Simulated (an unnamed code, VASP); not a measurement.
# H6C4O3 in two plane-wave programs

Wanted: the spread between two codes on one cell, functional and k mesh. The cell is taken from a series of runs on this material, whose earlier steps may have relaxed, scaled, displaced or heated it; both programs get it as it stands.

Method: plane waves, with VASP 6.6.1 beside it; PBE with D3(BJ), in the unnamed code.

## 1. The structure

The cell holds 195 atoms: 60 C, 45 O and 90 H. Its edges and angles: a = 12.300 Å, b = 12.783 Å, c = 11.988 Å, α = 90.0°, β = 90.0°, γ = 90.0°. It derives from C (1 layer(s) of graphene, 5 x 3 rectangular cells, a = 2.46 A). The structure's axis is c.

## 2. VASP: single point, PBE with D3(BJ)

A single point takes one fixed geometry, so differences don't come from the geometry; what else differs is listed under the comparison.

Lines of VASP's logs that name or quote its potential files are left out.

The input, INCAR:

```
SYSTEM = H6C4O3
PREC = Accurate
ENCUT = 600
EDIFF = 1E-06
NELM = 120
ISMEAR = 0
SIGMA = 0.05
LREAL = Auto
ALGO = Normal
GGA = PE
IVDW = 12
NBANDS = 436
LORBIT = 11
LWAVE = .FALSE.
LCHARG = .FALSE.
ISIF = 2
LASPH = .TRUE.
GGA_COMPAT = .FALSE.
EFERMI = MIDGAP
```

The input, POSCAR:

```
H6C4O3
1.0
   12.3000000000      0.0000000000      0.0000000000
    0.0000000000     12.7825300000      0.0000000000
    0.0000000000      0.0000000000     11.9877300000
C O H
60 45 90
Direct
    0.0000000000      0.0000000000      0.0000000000
    0.1000000000      0.0555500000      0.0000000000
    0.1000000000      0.1666600000      0.0000000000
    0.0000000000      0.2222200000      0.0000000000
    0.0000000000      0.3333300000      0.0000000000
    0.1000000000      0.3888900000      0.0000000000
    0.1000000000      0.5000000000      0.0000000000
    0.0000000000      0.5555600000      0.0000000000
    0.0000000000      0.6666700000      0.0000000000
    0.1000000000      0.7222200000      0.0000000000
    0.1000000000      0.8333300000      0.0000000000
    0.0000000000      0.8888900000      0.0000000000
    0.2000000000      0.0000000000      0.0000000000
    0.3000000000      0.0555500000      0.0000000000
    0.3000000000      0.1666600000      0.0000000000
    0.2000000000      0.2222200000      0.0000000000
    0.2000000000      0.3333300000      0.0000000000
    0.3000000000      0.3888900000      0.0000000000
    0.3000000000      0.5000000000      0.0000000000
    0.2000000000      0.5555600000      0.0000000000
    0.2000000000      0.6666700000      0.0000000000
    0.3000000000      0.7222200000      0.0000000000
    0.3000000000      0.8333300000      0.0000000000
    0.2000000000      0.8888900000      0.0000000000
    0.4000000000      0.0000000000      0.0000000000
    0.5000000000      0.0555500000      0.0000000000
    0.5000000000      0.1666600000      0.0000000000
    0.4000000000      0.2222200000      0.0000000000
    0.4000000000      0.3333300000      0.0000000000
    0.5000000000      0.3888900000      0.0000000000
[... 159 atom lines left out ...]
    0.0121800000      0.4025800000      0.7333300000
    0.0969500000      0.3061900000      0.7126500000
    0.0152400000      0.4959000000      0.5091700000
    0.0651500000      0.3938200000      0.5730900000
    0.4433000000      0.5566500000      0.3973400000
    0.4441400000      0.5512100000      0.2612500000
```

The input, KPOINTS:

```
Automatic mesh
0
Gamma
1 1 1
0 0 0
```

PAW data sets: C, O and H (PBE family, release 64).

Started as:

```
$ export OMP_NUM_THREADS=3
$ mpirun -np 1 vasp_gam
```

Numbers of over 12 decimals in the logs are rounded to 6 here.

Output:

```text
[banner, memory and clock lines left out]
running    1 mpi-ranks, on    1 nodes
[...]
Offloading initialized ...    1 GPUs detected
[...]
LDA part: xc-table for (Slater+PW92), standard interpolation
 POSCAR, INCAR and KPOINTS ok, starting setup
[...]
entering main loop
       N       E                     dE             d eps       ncg     rms          rms(c)
DAV:   1     0.542370145756E+04    0.54237E+04   -0.35933E+05   880   0.147E+03
DAV:   2    -0.698808363642E+03   -0.61225E+04   -0.58199E+04  1132   0.339E+02
DAV:   3    -0.129618284998E+04   -0.59737E+03   -0.59011E+03  1064   0.109E+02
DAV:   4    -0.130999068776E+04   -0.13808E+02   -0.13746E+02  1056   0.178E+01
[...]
DAV:  18    -0.120876113750E+04    0.52129E-05   -0.16021E-04  1072   0.236E-02    0.105E-02
DAV:  19    -0.120876113734E+04    0.16258E-06   -0.23668E-05   948   0.814E-03    0.454E-03
DAV:  20    -0.120876113682E+04    0.52388E-06   -0.26228E-06   936   0.357E-03
   1 F= -.12210847E+04 E0= -.12210847E+04  d E =0.000000E+00
```

Hardware: 1 × NVIDIA H100 80GB HBM3 (shared with other runs) with 1 MPI rank × 3 threads of AMD EPYC 7R13 (Zen 3), shared host.

From OUTCAR (step 2):

```text
  FREE ENERGIE OF THE ION-ELECTRON SYSTEM (eV)
  ---------------------------------------------------
  free  energy   TOTEN  =     -1221.0846756743 eV

  energy  without entropy=    -1221.0846756743  energy(sigma->0) =    -1221.08467567
```

The run ends at a pressure of -1.12 GPa, with forces up to 1.7 eV/Å.

## 3. The unnamed code: single point, PBE with D3(BJ)

The unnamed code runs on its default PAW (the set named soft_2) files.

The same cell, functional, mesh and smearing now go to the unnamed code, which takes its cutoff from its data sets.

The input, input.yaml:

```yaml
crystal:
  lattice:
    - [12.3, 0.0, 0.0]
    - [0.0, 12.78253, 0.0]
    - [0.0, 0.0, 11.98773]
  atoms:
    - { symbol: C, position: [0.0, 0.0, 0.0] }
    - { symbol: C, position: [0.1, 0.05555, 0.0] }
    - { symbol: C, position: [0.1, 0.16666, 0.0] }
    - { symbol: C, position: [0.0, 0.22222, 0.0] }
    - { symbol: C, position: [0.0, 0.33333, 0.0] }
    - { symbol: C, position: [0.1, 0.38889, 0.0] }
    - { symbol: C, position: [0.1, 0.5, 0.0] }
    - { symbol: C, position: [0.0, 0.55556, 0.0] }
    - { symbol: C, position: [0.0, 0.66667, 0.0] }
    - { symbol: C, position: [0.1, 0.72222, 0.0] }
    - { symbol: C, position: [0.1, 0.83333, 0.0] }
    - { symbol: C, position: [0.0, 0.88889, 0.0] }
    - { symbol: C, position: [0.2, 0.0, 0.0] }
    - { symbol: C, position: [0.3, 0.05555, 0.0] }
    - { symbol: C, position: [0.3, 0.16666, 0.0] }
    - { symbol: C, position: [0.2, 0.22222, 0.0] }
    - { symbol: C, position: [0.2, 0.33333, 0.0] }
    - { symbol: C, position: [0.3, 0.38889, 0.0] }
    - { symbol: C, position: [0.3, 0.5, 0.0] }
    - { symbol: C, position: [0.2, 0.55556, 0.0] }
    - { symbol: C, position: [0.2, 0.66667, 0.0] }
    - { symbol: C, position: [0.3, 0.72222, 0.0] }
    - { symbol: C, position: [0.3, 0.83333, 0.0] }
    - { symbol: C, position: [0.2, 0.88889, 0.0] }
    - { symbol: C, position: [0.4, 0.0, 0.0] }
    - { symbol: C, position: [0.5, 0.05555, 0.0] }
    - { symbol: C, position: [0.5, 0.16666, 0.0] }
    - { symbol: C, position: [0.4, 0.22222, 0.0] }
    - { symbol: C, position: [0.4, 0.33333, 0.0] }
    - { symbol: C, position: [0.5, 0.38889, 0.0] }
[... 159 atom lines left out ...]
    - { symbol: O, position: [0.03434, 0.42022, 0.50122] }
    - { symbol: H, position: [0.01524, 0.4959, 0.50917] }
    - { symbol: H, position: [0.06515, 0.39382, 0.57309] }
    - { symbol: O, position: [0.48278, 0.52891, 0.33068] }
    - { symbol: H, position: [0.4433, 0.55665, 0.39734] }
    - { symbol: H, position: [0.44414, 0.55121, 0.26125] }
kpoints:
  mp_grid: { grid: [1, 1, 1] }
hamiltonian:
  xc: pbe
  dispersion: d3bj
scf:
  occupations: { method: gaussian, width: 0.05 }
output:
  forces: true
  stress: true
  populations: true
  dos:
    method: { smearing: { sigma: 0.15 } }
    de: 0.1
    projected:
      site_lists:
        C: [C]
        H: [H]
        O: [O]
        solid: [0, 1, 2, 3, 4, 5, 6, 7, 8, 9, 10, 11, 12, 13, 14, 15, 16, 17, 18, 19, 20, 21, 22, 23, 24, 25, 26, 27, 28, 29, 30, 31, 32, 33, 34, 35, 36, 37, 38, 39, 40, 41, 42, 43, 44, 45, 46, 47, 48, 49, 50, 51, 52, 53, 54, 55, 56, 57, 58, 59]
  eigenvalues: true
  write_density: true
  write_potential: true
  volumetric_format: npy
```

Started as:

```
$ dft run input.yaml --threads 4 --pin off --max-ram 8192MiB --backend cpu --events-out ev --progress --plain --runs-dir out
```

Output:

```text
Engine: dft, x86_64-unknown-linux-gnu
Pseudopotentials: kind: paw
Pseudopotential: C, paw, valence charge 4, recommended cutoff 420 eV (normal), C.paw
Pseudopotential: O, paw, valence charge 6, recommended cutoff 420 eV (normal), O.paw
Pseudopotential: H, paw, valence charge 1, recommended cutoff 420 eV (normal), H.paw
Functional definition: PBE
  parameter kappa = 0.804
  parameter beta = 0.066725
  exchange = pbe_x(kappa = kappa, mu = beta*pi^2/3)
  correlation = pbe_c(beta = beta)
Crystal: 195 atoms, lattice volume = 1884.772 Å³
Basis set: ecut = 420 eV, 36899 PW (Γ), exchange–correlation on 180×180×162 points (8 copies of the dense FFT grid, shifted against one another)
Bands: 495, of which v1, the nominal top of the filled ones, is band 300 counted from 1 (299 counted from 0)
Symmetry: 1 space group operations
Space group: P1 (ITA 1), of the structure as read, at distance tolerance 1.2e-4 Å
k-points: 1
Non-local potential: C, projectors of the file, l = 0: 2, l = 1: 2, l = 2: 1
Non-local potential: O, projectors of the file, l = 0: 2, l = 1: 2, l = 2: 1
Non-local potential: H, projectors of the file, l = 0: 2, l = 1: 1
PAW form: soft (Blöchl's): semilocal exchange-correlation on the pseudo side does not see the compensation charge
PAW one-centre angular grid: C, 110 points (default); XC on 64 Gauss nodes
PAW one-centre angular grid: O, 110 points (default); XC on 64 Gauss nodes
PAW one-centre angular grid: H, 110 points (default); XC on 64 Gauss nodes
Initial density: superposition of atomic densities (neutral atoms: chi_scale 0, normalization atom), corrected by the library's trained network
Initial wavefunctions: pseudopotential atomic-orbital guess
Functional: x = pbe(κ = 0.804, μ = 0.219515), c = pbe(β = 0.066725)
SCF iter   1: F=—  HF=-42047.367241 eV  |F-HF|=—  |Δ(HF+E_count)|=         —  Δρ=3.21e-3  dr2=2.26e-1  ethr=1.77e-3  ⟨swp⟩=5.0  Hψ=1982  notcnv=0  defer=169
preconditioner: auto → Resta (q_TF=auto, 2.254 Å⁻¹)  ε∞=2.5  [insulator: Δε(μ)=2.025 eV  Ē_g=16.966 eV  σ=0.050 eV  W_gap=1.00  n_scr=372 (ndim 8)  ℏωp=21.0 eV  f_vac=0.226  D(μ)=0.00/eV (n_scr^D=0)  ε∞_Penn≈2.5]
SCF iter   2: F=—  HF=-42047.284730 eV  |F-HF|=—  |Δ(HF+E_count)|=   8.25e-2  Δρ=1.58e-3  dr2=5.83e-2  ethr=3.77e-5  ⟨swp⟩=2.0  Hψ=717  notcnv=0  defer=182
SCF iter   3: F=—  HF=-42047.260854 eV  |F-HF|=—  |Δ(HF+E_count)|=   2.39e-2  Δρ=7.85e-4  dr2=1.48e-2  ethr=9.72e-6  ⟨swp⟩=2.0  Hψ=594  notcnv=0  defer=182
SCF iter   4: F=—  HF=-42047.258014 eV  |F-HF|=—  |Δ(HF+E_count)|=   2.84e-3  Δρ=2.24e-4  dr2=1.48e-3  ethr=2.47e-6  ⟨swp⟩=2.0  Hψ=600  notcnv=0  defer=182
SCF iter   5: F=—  HF=-42047.257959 eV  |F-HF|=—  |Δ(HF+E_count)|=   5.47e-5  Δρ=1.35e-4  dr2=4.18e-4  ethr=2.47e-7  ⟨swp⟩=2.0  Hψ=571  notcnv=0  defer=182
SCF iter   6: F=—  HF=-42047.257857 eV  |F-HF|=—  |Δ(HF+E_count)|=   1.02e-4  Δρ=3.19e-5  dr2=1.85e-5  ethr=6.97e-8  ⟨swp⟩=2.0  Hψ=582  notcnv=0  defer=182
SCF iter   7: F=—  HF=-42047.261290 eV  |F-HF|=—  |Δ(HF+E_count)|=   3.43e-3  Δρ=1.24e-5  dr2=3.14e-6  ethr=3.09e-9  ⟨swp⟩=2.0  Hψ=604  notcnv=0  defer=182
SCF iter   8: F=—  HF=-42047.261291 eV  |F-HF|=—  |Δ(HF+E_count)|=   7.55e-7  Δρ=5.86e-6  dr2=7.32e-7  ethr=5.24e-10  ⟨swp⟩=2.0  Hψ=602  notcnv=0  defer=182
SCF iter   9: F=-42047.261291 eV  HF=-42047.261291 eV  |F-HF|=4.29e-9  |Δ(HF+E_count)|=  8.73e-10  Δρ=1.48e-6  dr2=5.26e-8  ethr=1.67e-11  ⟨swp⟩=20.0  Hψ=4857  notcnv=0
SCF 1 converged in 9 iterations: F = -42047.261291 eV  dr2 = 5.26e-8
  greatest PAW one-centre occupation: 0.865 electrons in one spin orbital (limit 2), on the O atom at site 180 (counted from 0), in its partial waves of l = 0
[...]
--- Löwdin populations: 195 sites ---
  site symbol       q [e]
     0      C      3.9467
     1      C      3.9551
     2      C      3.9483
     3      C      3.9554
     4      C      3.9581
     5      C      3.9559
     6      C      3.9697
     7      C      3.9649
     8      C      3.9715
     9      C      3.9755
    10      C      3.9548
    11      C      3.9548
    12      C      3.9600
    13      C      3.9642
    14      C      3.9692
    15      C      3.9627
    16      C      3.9635
    17      C      3.9706
    18      C      3.9744
    19      C      3.9795
    20      C      3.9854
    21      C      3.9802
    22      C      3.9600
    23      C      3.9545
[...]
187      H      0.6201
   188      H      0.6155
   189      O      6.7216
   190      H      0.6251
   191      H      0.6330
   192      O      6.7171
   193      H      0.6206
   194      H      0.5938
  spilling = 0.010417 (of n_electrons = 600.000000)
```

Wall time 51 s (4 threads of Intel Xeon Platinum 8488C (Sapphire Rapids), shared host); peak memory 2.7 GiB.

Reading the cycles: dr2 is the Hartree energy of the density residual (eV), the measure of convergence; HF is the Harris–Foulkes estimate of the energy, which meets the free energy F at convergence.

## 4. Differences

Known differences besides the potentials themselves: the cutoff is 420 eV in the unnamed code and 600 eV in VASP (PREC = Accurate, projectors in real space). Total energies have different zeros and are not compared.

Compared:

```
              quantity  unnamed  VASP  difference
        pressure (GPa)   -1.02  -1.12       +0.09
gap on the k mesh (eV)   2.029  2.029       0.000
```

Forces on 10 of the 195 atoms, those with the largest forces and the largest differences (eV/Å; atoms numbered as in POSCAR):

```
atom         unnamed x, y, z            VASP x, y, z
 O76   -0.268, -0.185, 1.420   -0.229, -0.158, 1.430
 O82    -0.553, 0.482, 1.269    -0.534, 0.438, 1.288
H117    1.351, 0.712, -0.828    1.288, 0.681, -0.788
H119    0.896, -0.901, 0.743    0.846, -0.858, 0.708
H134    -0.249, 0.902, 0.137    -0.224, 0.805, 0.167
H156    -0.426, 0.317, 0.430    -0.481, 0.221, 0.428
H163     0.486, 0.386, 0.115     0.501, 0.291, 0.067
H164  -1.228, -0.608, -0.401  -1.185, -0.557, -0.375
H179   0.626, -1.406, -0.296   0.608, -1.328, -0.284
H182   -0.731, 1.213, -0.587   -0.685, 1.164, -0.549
```

The forces differ by 36 meV/Å r.m.s., which is 8.5 % of the r.m.s. force of 0.423 eV/Å (both taken over all components). A gap on the mesh is an upper bound, since the band edges may lie between its points.

## 5. Outcome

* r.m.s. force difference (single point, PBE with D3(BJ)): 8.5 % of the r.m.s. force

What this shows: The r.m.s. force difference is 8.5 % of the r.m.s. force (single point, PBE with D3(BJ)), beyond the 3 % picked in this series as the mark of a large difference. What causes the difference of the single point, PBE with D3(BJ) pair stays open here. Such differences can come from data sets, numerical settings and the points named under the comparisons, not from the functional's error against experiment.

[Lines on the potential files, build, host, timing and source positions are cut from VASP's logs without a mark.]

[Logs are printed without paths, hosts, clocks, repeated set-up lines and the standing remarks that a program may print on its own settings, such as how far it seeks lower states.]

[Hosts, paths, dates, database ids (printed as entryN), source tags and the programs' standing remarks are cut or masked in the printed files.]

[VASP runs that did not converge can be left out without a line of their own.]
